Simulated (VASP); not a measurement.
A convergence study with VASP on Cr (space group no. 229 when undisturbed): a few settings are varied, all else stays as given below, so the limit is that of these other settings. One atom is moved off its site, so that forces are finite.

```
Cr
1.0
    2.87136     0.00000     0.00000
    0.00000     2.87136     0.00000
    0.00000     0.00000     2.87136
Cr
2
Direct
  0.00000   0.00000   0.01741
  0.50000   0.50000   0.50000
```
Starting moments (μB, in the order of the record's atoms Cr Cr): 1.5 -1.5.

Method: PBE GGA, VASP's PBE PAW potentials (set 64) (plane waves; VASP). The last row used: 300 eV cut-off, 11×11×11 Γ-centred mesh, Fermi-Dirac smearing of 0.10 eV, potentials Cr_pv.

| setting | E (eV/atom) | pressure (GPa) | largest force (eV/Å) | irreducible k-points |
|---|---|---|---|---|
| EDIFF = 1E-01 | -9.5327 | 34.92 | 0.288 | 126 |
| EDIFF = 1E-02 | -9.5328 | 18.54 | 0.288 | 126 |
| EDIFF = 1E-03 | -9.5319 | -2.45 | 0.276 | 126 |
| EDIFF = 1E-04 | -9.5327 | -2.39 | 0.286 | 126 |
| EDIFF = 1E-05 | -9.5327 | -2.45 | 0.287 | 126 |
| EDIFF = 1E-06 | -9.5327 | -2.47 | 0.287 | 126 |
| EDIFF = 1E-07 | -9.5327 | -2.46 | 0.287 | 126 |
| EDIFF = 1E-08 | -9.5327 | -2.46 | 0.287 | 126 |
| EDIFF = 1E-10 | -9.5327 | -2.46 | 0.287 | 126 |

At EDIFF = 1E-01 and 1E-02 the pressure is far from converged and even has the wrong sign, though the energy already lies close to that of the last row.

Left out are rungs that failed or repeat a setting and relaxations that didn't move; long series are thinned to 24 rows.

The structure is a typed Cr crystal (space group no. 229). The cell was not relaxed at this level, it is distorted from the ideal structure. The spin order is the one that the start imposed; others were not tried in this run.
